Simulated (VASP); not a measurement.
Output of a VASP run:

### OSZICAR
```
       N       E                     dE             d eps       ncg     rms          rms(c)
DAV:   1     0.642490196587E+02    0.64249E+02   -0.67629E+03   480   0.991E+02
DAV:   2    -0.653065871307E+01   -0.70780E+02   -0.65924E+02   632   0.197E+02
DAV:   3    -0.102979454276E+02   -0.37673E+01   -0.37428E+01   640   0.438E+01
DAV:   4    -0.104486864837E+02   -0.15074E+00   -0.15066E+00   728   0.824E+00
DAV:   5    -0.104504827136E+02   -0.17962E-02   -0.17961E-02   632   0.913E-01    0.160E+01
DAV:   6    -0.100493961169E+02    0.40109E+00   -0.93380E-01   568   0.507E+00    0.109E+01
DAV:   7    -0.100544580550E+02   -0.50619E-02   -0.34824E-01   708   0.362E+00    0.373E+00
DAV:   8    -0.100555520450E+02   -0.10940E-02   -0.52364E-02   568   0.137E+00    0.664E-01
DAV:   9    -0.100554058698E+02    0.14618E-03   -0.24550E-03   616   0.347E-01    0.218E-01
DAV:  10    -0.100559821415E+02   -0.57627E-03   -0.60082E-04   568   0.176E-01    0.361E-02
DAV:  11    -0.100560210842E+02   -0.38943E-04   -0.67538E-05   596   0.585E-02    0.188E-02
DAV:  12    -0.100560285608E+02   -0.74767E-05   -0.12030E-05   572   0.276E-02    0.191E-02
DAV:  13    -0.100560287711E+02   -0.21030E-06   -0.57864E-07   472   0.558E-03
   1 F= -.10056029E+02 E0= -.10056029E+02  d E =-.175505E-21
```

### OUTCAR
```
------------------------ aborting loop because EDIFF is reached ----------------------------------------
  FORCE on cell =-STRESS in cart. coord.  units (eV):
  Direction    XX          YY          ZZ          XY          YZ          ZX
  --------------------------------------------------------------------------------------
  Total        0.3651879      0.3651879      0.3651879      0.0000000      0.0000000      0.0000000
  in kB       10.7274732     10.7274732     10.7274732      0.0000000      0.0000000      0.0000000
  external PRESSURE =      10.7274732 kB  Pullay stress =       0.0000000 kB
  volume of cell :       54.54
      direct lattice vectors                 reciprocal lattice vectors
     0.000000000  3.010000000  3.010000000    -0.166112957  0.166112957  0.166112957
     3.010000000  0.000000000  3.010000000     0.166112957 -0.166112957  0.166112957
     3.010000000  3.010000000  0.000000000     0.166112957  0.166112957 -0.166112957
 POSITION                                       TOTAL-FORCE (eV/Angst)
 -----------------------------------------------------------------------------------
      0.00000      0.00000      0.00000         0.000000      0.000000      0.000000
      3.01000      3.01000      3.01000        -0.000000      0.000000     -0.000000
 -----------------------------------------------------------------------------------
    total drift:                                0.000000      0.000000      0.000000
  FREE ENERGIE OF THE ION-ELECTRON SYSTEM (eV)
  ---------------------------------------------------
  free  energy   TOTEN  =       -10.0560287711 eV

  energy  without entropy=      -10.0560287711  energy(sigma->0) =      -10.05602877
```
(Selected blocks of OUTCAR.)

### POSCAR
```
SrS
1
    0.0000000000     3.0100000000     3.0100000000
    3.0100000000     0.0000000000     3.0100000000
    3.0100000000     3.0100000000     0.0000000000
Sr S
1 1
Direct
  0.0000000000   0.0000000000   0.0000000000
  0.5000000000   0.5000000000   0.5000000000
```

Problem. Reconstruct the remaining input files.

Solution. One answer among several that fit: the input of the run itself, PBE GGA, plane waves, VASP's PBE PAW potentials (set 64).

### INCAR
```
# general
SYSTEM   =  SrS
PREC     =  Accurate
ENCUT    =  400
LREAL    =  .False.
LASPH    =  .True.

# electronic loop
EDIFF    =  1E-6
NELM     =  100
ALGO     =  Normal
LMAXMIX  =  4

# smearing
ISMEAR   =  0
SIGMA    =  0.05

# functional
GGA      =  PE

# ions
ISIF     =  2

# output
LWAVE    =  .False.
LCHARG   =  .False.
```

File KPOINTS:
```
Automatic mesh
0
G
 7 7 7
```

POTCAR, in this order: Sr_sv S (PBE.64 set). Program: vasp_std.

The compound is SrS in the rock salt structure. The cell was not relaxed at this level.
